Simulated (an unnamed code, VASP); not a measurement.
# SiSe2 in two plane-wave programs

Aim: how closely do two programs agree when they are given the same cell, functional and k mesh? The cell is taken from a series of runs on this material, whose earlier steps may have relaxed, scaled, displaced or heated it; both programs get it as it stands.

Main program and level: unnamed code; plane waves, with VASP 6.6.1 beside it; PBE.

## 1. Starting point

The cell holds 3 atoms: 1 Si and 2 Se. Cell: a = 3.505 Å, b = 3.505 Å, c = 30.460 Å, α = 90.0°, β = 90.0°, γ = 120.0°. Vacuum lies along c.

Structure file:

```
Si Se
1.0
     3.50463    0.00000    0.00000
    -1.75232    3.03510    0.00000
     0.00000    0.00000   30.46000
Si Se
1 2
Direct
  0.33333 0.66667 0.32830
  0.66667 0.33333 0.38043
  0.66667 0.33333 0.27617
```

## 2. VASP: zone-centre phonons, PBE

Second derivatives magnify differences that forces hide, and they need a tight electronic threshold.

Lines of VASP's logs that name or quote its potential files are left out.

The input, INCAR:

```
SYSTEM = SiSe2
PREC = Accurate
ENCUT = 500
EDIFF = 1E-08
NELM = 120
ISMEAR = 1
SIGMA = 0.2
LREAL = .FALSE.
ALGO = Normal
GGA = PE
NBANDS = 14
LORBIT = 11
LWAVE = .FALSE.
LCHARG = .FALSE.
ISIF = 2
IBRION = 8
LASPH = .TRUE.
GGA_COMPAT = .FALSE.
NELMDL = -8
KPAR = 2
```

The input, POSCAR:

```
SiSe2
1.0
    3.5046319767      0.0000000000      0.0000000000
   -1.7523159883      3.0351003227      0.0000000000
    0.0000000000      0.0000000000     30.4600000000
Si Se
1 2
Direct
    0.3333333333      0.6666666667      0.3282994091
    0.6666666666      0.3333333334      0.3804286950
    0.6666666666      0.3333333334      0.2761701232
```

The input, KPOINTS:

```
Automatic mesh
0
Gamma
15 15 1
0 0 0
```

PAW data sets: Si and Se (PBE family, release 64).

On the command line:

```sh
> mpirun -np 2 vasp_std
```

Numbers of over 12 decimals in the logs are rounded to 6 here.

Output:

```text
[banner, memory and clock lines left out]
running    2 mpi-ranks, on    1 nodes
 distrk:  each k-point on    1 cores,    2 groups
 distr:  one band on    1 cores,    1 groups

 POSCAR found type information on POSCAR SiSe
 POSCAR found :  2 types and       3 ions
 LDA part: xc-table for (Slater+PW92), standard interpolation
 POSCAR, INCAR and KPOINTS ok, starting setup
 FFT: planning ... GRIDC
 FFT: planning ... GRID_SOFT
 FFT: planning ... GRID
 WAVECAR not read
 entering main loop
       N       E                     dE             d eps       ncg     rms          rms(c)
DAV:   1     0.119363115691E+03    0.11936E+03   -0.45083E+03   756   0.749E+02
DAV:   2     0.197902266698E+01   -0.11738E+03   -0.11013E+03  1282   0.131E+02
DAV:   3    -0.119614685545E+02   -0.13940E+02   -0.13665E+02  1060   0.594E+01
DAV:   4    -0.123362081593E+02   -0.37474E+00   -0.37201E+00   966   0.117E+01
DAV:   5    -0.123445554721E+02   -0.83473E-02   -0.83440E-02  1012   0.177E+00
DAV:   6    -0.123448428486E+02   -0.28738E-03   -0.28737E-03  1030   0.340E-01
DAV:   7    -0.123448519291E+02   -0.90805E-05   -0.90806E-05  1052   0.578E-02
DAV:   8    -0.123448524150E+02   -0.48596E-06   -0.48525E-06  1096   0.129E-02    0.525E+00
DAV:   9    -0.122019759188E+02    0.14288E+00   -0.15482E-01   900   0.222E+00    0.312E+00
DAV:  10    -0.121760452936E+02    0.25931E-01   -0.11691E-01   966   0.193E+00    0.413E-01
DAV:  11    -0.121759542678E+02    0.91026E-04   -0.89251E-03   954   0.575E-01    0.294E-01
DAV:  12    -0.121759707327E+02   -0.16465E-04   -0.78648E-04  1074   0.182E-01    0.106E-01
DAV:  13    -0.121760222879E+02   -0.51555E-04   -0.16948E-04  1012   0.802E-02    0.345E-02
DAV:  14    -0.121760624794E+02   -0.40191E-04   -0.52098E-05   960   0.435E-02    0.150E-02
[...]
DAV:  21    -0.121761888879E+02   -0.16902E-05   -0.18313E-08   936   0.444E-04    0.277E-04
DAV:  22    -0.121761907259E+02   -0.18380E-05   -0.25992E-08   912   0.506E-04    0.122E-04
DAV:  23    -0.121761910036E+02   -0.27769E-06   -0.66235E-09   858   0.235E-04    0.137E-04
DAV:  24    -0.121761913778E+02   -0.37420E-06   -0.10454E-09   738   0.173E-04    0.802E-05
DAV:  25    -0.121761915308E+02   -0.15295E-06    0.80506E-11   738   0.101E-04    0.949E-05
DAV:  26    -0.121761916158E+02   -0.85020E-07    0.64077E-10   708   0.677E-05    0.212E-05
DAV:  27    -0.121761916321E+02   -0.16316E-07    0.11002E-09   738   0.340E-05    0.483E-06
DAV:  28    -0.121761916384E+02   -0.63102E-08    0.11803E-09   582   0.176E-05
   1 F= -.12176192E+02 E0= -.12175629E+02  d E =-.168774E-02
 Linear response reoptimize wavefunctions to high precision
DAV:   1    -0.121761916398E+02   -0.13848E-08    0.12097E-09   708   0.929E-06
DAV:   2    -0.121761916398E+02    0.25921E-10    0.12123E-09   660   0.425E-06
DAV:   3    -0.121761916398E+02   -0.11369E-10    0.12140E-09   696   0.185E-06
 Linear response DOF=           4
 Linear response progress:
  Degree of freedom:   1/  4
       N       E                     dE             d eps       ncg     rms          rms(c)
RMM:   1    -0.161654622083E-01   -0.16165E-01    0.52923E-03  7508   0.797E-01
RMM:   2    -0.144771786241E-01    0.16883E-02   -0.10574E-03  5136   0.195E-01    0.677E-02
RMM:   3    -0.144378435942E-01    0.39335E-04   -0.37799E-05  5157   0.379E-02    0.400E-02
RMM:   4    -0.144055020104E-01    0.32342E-04   -0.19062E-05  5102   0.299E-02    0.422E-03
RMM:   5    -0.143874704221E-01    0.18032E-04   -0.66694E-07  5443   0.551E-03    0.170E-03
RMM:   6    -0.143784166453E-01    0.90538E-05   -0.94888E-08  5534   0.206E-03    0.535E-04
RMM:   7    -0.143791512106E-01   -0.73457E-06   -0.38101E-08  5516   0.725E-04    0.107E-04
RMM:   8    -0.143790618673E-01    0.89343E-07   -0.11834E-08  5751   0.146E-04    0.319E-05
RMM:   9    -0.143791830553E-01   -0.12119E-06   -0.56712E-09  5624   0.637E-05    0.624E-06
RMM:  10    -0.143791606551E-01    0.22400E-07   -0.16820E-09  5794   0.137E-05    0.360E-06
RMM:  11    -0.143791627635E-01   -0.21084E-08   -0.33565E-09  5598   0.815E-06    0.783E-07
 first order change of Fermi-energy  -0.49097E-04
 force on displaced ion       1 direction 1 :  -3.040  -0.001   0.000
 Linear response progress:
  Degree of freedom:   2/  4
       N       E                     dE             d eps       ncg     rms          rms(c)
RMM:   1    -0.333500033709E-01   -0.33350E-01    0.68924E-02  1928   0.102E+00
RMM:   2    -0.317867949739E-01    0.15632E-02   -0.21134E-03  1242   0.302E-01    0.116E-01
RMM:   3    -0.313002814650E-01    0.48651E-03   -0.51888E-04  1360   0.848E-02    0.787E-02
RMM:   4    -0.310937785411E-01    0.20650E-03   -0.96931E-05  1270   0.481E-02    0.431E-02
RMM:   5    -0.309798337139E-01    0.11394E-03   -0.56623E-05  1324   0.423E-02    0.923E-03
RMM:   6    -0.309999294572E-01   -0.20096E-04   -0.17782E-06  1327   0.884E-03    0.414E-03
RMM:   7    -0.310183273949E-01   -0.18398E-04   -0.14532E-06  1319   0.417E-03    0.613E-04
RMM:   8    -0.310184803669E-01   -0.15297E-06   -0.20454E-07  1365   0.115E-03    0.319E-04
RMM:   9    -0.310181293475E-01    0.35102E-06   -0.52002E-08  1376   0.723E-04    0.107E-04
RMM:  10    -0.310184410687E-01   -0.31172E-06   -0.26616E-08  1364   0.336E-04    0.700E-05
RMM:  11    -0.310183771985E-01    0.63870E-07   -0.29424E-08  1421   0.376E-04    0.472E-05
RMM:  12    -0.310182681606E-01    0.10904E-06    0.29849E-09  1434   0.124E-04    0.155E-05
RMM:  13    -0.310183328896E-01   -0.64729E-07   -0.86068E-08  1435   0.723E-05    0.211E-05
RMM:  14    -0.310182991741E-01    0.33715E-07   -0.25368E-08  1416   0.294E-05    0.973E-06
RMM:  15    -0.310183057022E-01   -0.65280E-08   -0.21013E-08  1434   0.214E-05    0.293E-06
 first order change of Fermi-energy  -0.18793E-04
 force on displaced ion       1 direction 3 :   0.000  -0.000 -10.996
 Linear response progress:
  Degree of freedom:   3/  4
       N       E                     dE             d eps       ncg     rms          rms(c)
RMM:   1    -0.742584340573E-01   -0.74258E-01    0.53247E-02  7434   0.157E+00
RMM:   2    -0.745210753751E-01   -0.26264E-03   -0.24778E-03  5046   0.295E-01    0.101E-01
RMM:   3    -0.747800950566E-01   -0.25902E-03   -0.12750E-04  5182   0.642E-02    0.556E-02
RMM:   4    -0.752197422702E-01   -0.43965E-03   -0.68201E-05  5220   0.463E-02    0.736E-03
RMM:   5    -0.752050938987E-01    0.14648E-04   -0.29482E-06  5517   0.985E-03    0.243E-03
RMM:   6    -0.752057947945E-01   -0.70090E-06   -0.96676E-08  5734   0.194E-03    0.114E-03
RMM:   7    -0.752141166139E-01   -0.83218E-05   -0.35615E-08  5311   0.983E-04    0.235E-04
RMM:   8    -0.752160287126E-01   -0.19121E-05   -0.37368E-08  5783   0.323E-04    0.602E-05
RMM:   9    -0.752158666312E-01    0.16208E-06   -0.28922E-08  5689   0.109E-04    0.188E-05
RMM:  10    -0.752159399814E-01   -0.73350E-07   -0.14155E-08  5915   0.330E-05    0.865E-06
RMM:  11    -0.752160540377E-01   -0.11406E-06   -0.46496E-09  5766   0.124E-05    0.409E-06
RMM:  12    -0.752160616822E-01   -0.76445E-08    0.85021E-09  5467   0.818E-06    0.556E-07
 first order change of Fermi-energy  -0.34367E-05
 force on displaced ion       2 direction 1 :   1.269   0.000  -0.000
 Linear response progress:
  Degree of freedom:   4/  4
       N       E                     dE             d eps       ncg     rms          rms(c)
RMM:   1    -0.123662829200E+00   -0.12366E+00    0.60497E-02  1669   0.158E+00
RMM:   2    -0.121563400401E+00    0.20994E-02   -0.31502E-03  1247   0.328E-01    0.108E-01
RMM:   3    -0.121336408961E+00    0.22699E-03   -0.24564E-04  1352   0.786E-02    0.589E-02
RMM:   4    -0.121262308495E+00    0.74100E-04   -0.72679E-05  1289   0.388E-02    0.342E-02
RMM:   5    -0.121259266030E+00    0.30425E-05   -0.22834E-05  1364   0.253E-02    0.748E-03
RMM:   6    -0.121280648660E+00   -0.21383E-04   -0.78976E-07  1352   0.481E-03    0.238E-03
RMM:   7    -0.121288723605E+00   -0.80749E-05   -0.29009E-07  1356   0.240E-03    0.734E-04
RMM:   8    -0.121289189723E+00   -0.46612E-06   -0.84622E-08  1343   0.959E-04    0.396E-04
RMM:   9    -0.121292852104E+00   -0.36624E-05   -0.15048E-07  1373   0.115E-03    0.218E-04
RMM:  10    -0.121296639201E+00   -0.37871E-05   -0.12090E-07  1398   0.845E-04    0.964E-05
RMM:  11    -0.121297303421E+00   -0.66422E-06   -0.36003E-08  1429   0.403E-04    0.597E-05
RMM:  12    -0.121297361645E+00   -0.58224E-07   -0.27957E-08  1459   0.320E-04    0.288E-05
RMM:  13    -0.121297501224E+00   -0.13958E-06   -0.36348E-08  1459   0.135E-04    0.153E-05
RMM:  14    -0.121297580984E+00   -0.79761E-07    0.19745E-09  1472   0.101E-04    0.861E-06
RMM:  15    -0.121297587122E+00   -0.61378E-08    0.98236E-09  1467   0.585E-05    0.498E-06
 first order change of Fermi-energy   0.30294E+00
 force on displaced ion       2 direction 3 :  -0.000   0.000 -10.047
 Linear response finished
```

Parts of OUTCAR (step 2):

```text
ion  position               nearest neighbor table
   1  0.333  0.667  0.328-   3 2.57   2 2.57   3 2.57   2 2.57   3 2.57   2 2.57
   2  0.667  0.333  0.380-   1 2.57   1 2.57   1 2.57
   3  0.667  0.333  0.276-   1 2.57   1 2.57   1 2.57

  LATTYP: Found a hexagonal cell.
 ALAT       =     3.5046319767
 C/A-ratio  =     8.6913548134

 Subroutine GETGRP returns: Found 12 space group operations
 (whereof  6 operations were pure point group operations)

The static configuration has the point symmetry C_3v.
 The point group associated with its full space group is D_3h.

 Found     27 irreducible k-points:

   k-points           NKPTS =     27   k-points in BZ     NKDIM =     27   number of bands    NBANDS=     14

   dimension x,y,z NGX =    28 NGY =   28 NGZ =  224
   dimension x,y,z NGXF=    56 NGYF=   56 NGZF=  448

   ENCUT  =  500.0 eV  36.75 Ry    6.06 a.u.   6.39  6.39 55.54*2*pi/ulx,y,z

   NELECT =      16.0000    total number of electrons

 k-points in reciprocal lattice and weights: Automatic mesh
   0.00000000  0.00000000  0.00000000       0.004
   0.06666667 -0.00000000  0.00000000       0.027
   0.13333333  0.00000000  0.00000000       0.027
   0.20000000  0.00000000  0.00000000       0.027
   0.26666667  0.00000000  0.00000000       0.027
   0.33333333 -0.00000000  0.00000000       0.027
   0.40000000  0.00000000  0.00000000       0.027
   0.46666667 -0.00000000  0.00000000       0.027
   0.06666667  0.06666667  0.00000000       0.027
[...]
0.33333333  0.26666667  0.00000000       0.053
   0.33333333  0.33333333  0.00000000       0.009

 average (electrostatic) potential at core
       1 -94.0792       2 -61.6157       3 -61.6157

  Total       -1.3788165     -1.3788165      0.0555115     -0.0000000      0.0000000      0.0000000
  in kB       -6.8182308     -6.8182308      0.2745037     -0.0000000      0.0000000      0.0000000
  external PRESSURE =      -4.4539860 kB  Pullay stress =       0.0000000 kB

  energy-cutoff  :      500.00
  volume of cell :      324.00
      direct lattice vectors                 reciprocal lattice vectors
     3.504631977  0.000000000  0.000000000     0.285336665  0.164739200  0.000000000
    -1.752315988  3.035100323  0.000000000     0.000000000  0.329478401  0.000000000
     0.000000000  0.000000000 30.460000000     0.000000000  0.000000000  0.032829941

 POSITION                                       TOTAL-FORCE (eV/Angst)
 -----------------------------------------------------------------------------------
     -0.00000      2.02340     10.00000        -0.000000      0.000000     -0.000000
      1.75232      1.01170     11.58786         0.000000     -0.000000      0.018942
      1.75232      1.01170      8.41214         0.000000      0.000000     -0.018942
 -----------------------------------------------------------------------------------
    total drift:                                0.000000     -0.000000     -0.000003

 Eigenvectors and eigenvalues of the dynamical matrix
 ----------------------------------------------------

   1 f  =   10.615920 THz    66.701794 2PiTHz  354.108982 cm-1    43.903899 meV
             X         Y         Z           dx          dy          dz
     -0.000000  2.023400 10.000000    -0.000000    0.000000    0.921463
      1.752316  1.011700 11.587858     0.000000   -0.000000   -0.274687
      1.752316  1.011700  8.412142     0.000000   -0.000000   -0.274687

   2 f  =    6.722134 THz    42.236412 2PiTHz  224.226247 cm-1    27.800499 meV
             X         Y         Z           dx          dy          dz
     -0.000000  2.023400 10.000000    -0.000000    0.000000   -0.000000
      1.752316  1.011700 11.587858     0.000000    0.000000   -0.707107
      1.752316  1.011700  8.412142     0.000000    0.000000    0.707107

   3 f  =    5.581119 THz    35.067205 2PiTHz  186.166092 cm-1    23.081643 meV
             X         Y         Z           dx          dy          dz
     -0.000000  2.023400 10.000000     0.824152    0.412261    0.000000
      1.752316  1.011700 11.587858    -0.245591   -0.122851   -0.000000
      1.752316  1.011700  8.412142    -0.245591   -0.122851    0.000000

   4 f  =    5.581119 THz    35.067205 2PiTHz  186.166092 cm-1    23.081643 meV
             X         Y         Z           dx          dy          dz
     -0.000000  2.023400 10.000000     0.412261   -0.824152    0.000000
      1.752316  1.011700 11.587858    -0.122851    0.245591   -0.000000
      1.752316  1.011700  8.412142    -0.122851    0.245591    0.000000

   5 f/i=    0.001250 THz     0.007851 2PiTHz    0.041682 cm-1     0.005168 meV
             X         Y         Z           dx          dy          dz
     -0.000000  2.023400 10.000000     0.000000    0.000000   -0.388467
      1.752316  1.011700 11.587858     0.000000    0.000000   -0.651573
      1.752316  1.011700  8.412142     0.000000    0.000000   -0.651573

   6 f/i=    0.001377 THz     0.008649 2PiTHz    0.045915 cm-1     0.005693 meV
             X         Y         Z           dx          dy          dz
     -0.000000  2.023400 10.000000     0.014775   -0.388067   -0.000000
      1.752316  1.011700 11.587858     0.024791   -0.651136   -0.000000
      1.752316  1.011700  8.412142     0.024791   -0.651136   -0.000000

   7 f/i=    0.001377 THz     0.008649 2PiTHz    0.045915 cm-1     0.005693 meV
             X         Y         Z           dx          dy          dz
     -0.000000  2.023400 10.000000    -0.388067   -0.014775   -0.000000
      1.752316  1.011700 11.587858    -0.651136   -0.024791   -0.000000
      1.752316  1.011700  8.412142    -0.651136   -0.024791   -0.000000

   8 f/i=    3.543098 THz    22.261943 2PiTHz  118.185034 cm-1    14.653070 meV
             X         Y         Z           dx          dy          dz
     -0.000000  2.023400 10.000000     0.000000   -0.000000   -0.000000
      1.752316  1.011700 11.587858     0.316334   -0.632402   -0.000000
      1.752316  1.011700  8.412142    -0.316334    0.632402   -0.000000

   9 f/i=    3.543098 THz    22.261943 2PiTHz  118.185035 cm-1    14.653070 meV
             X         Y         Z           dx          dy          dz
     -0.000000  2.023400 10.000000     0.000000   -0.000000    0.000000
      1.752316  1.011700 11.587858    -0.632402   -0.316334    0.000000
      1.752316  1.011700  8.412142     0.632402    0.316334    0.000000

 ELASTIC MODULI CONTR FROM IONIC RELAXATION (kBar)
 Direction    XX          YY          ZZ          XY          YZ          ZX
 --------------------------------------------------------------------------------
 XX          -1.1279     -0.5094    -17.2593     -0.0000      0.0000      0.0000
 YY          -0.5094     -1.1279    -17.2593     -0.0000      0.0000     -0.0000
 ZZ         -17.2593    -17.2593   -363.8623     -0.0000      0.0000     -0.0000
 XY          -0.0000     -0.0000     -0.0000     -0.3092      0.0000     -0.0000
 YZ           0.0000     -0.0000      0.0000      0.0000      0.0000      0.0000
 ZX          -0.0000     -0.0000     -0.0000     -0.0000      0.0000      0.0000
 --------------------------------------------------------------------------------
```

[end of part 1 of 2]

[Lines on the potential files, build, host, timing and source positions are cut from VASP's logs without a mark.]

[Logs are printed without paths, hosts, clocks, repeated set-up lines and the standing remarks that a program may print on its own settings, such as how far it seeks lower states.]

[Hosts, paths, dates, database ids (printed as entryN), source tags and the programs' standing remarks are cut or masked in the printed files.]

[VASP runs that did not converge can be left out without a line of their own.]
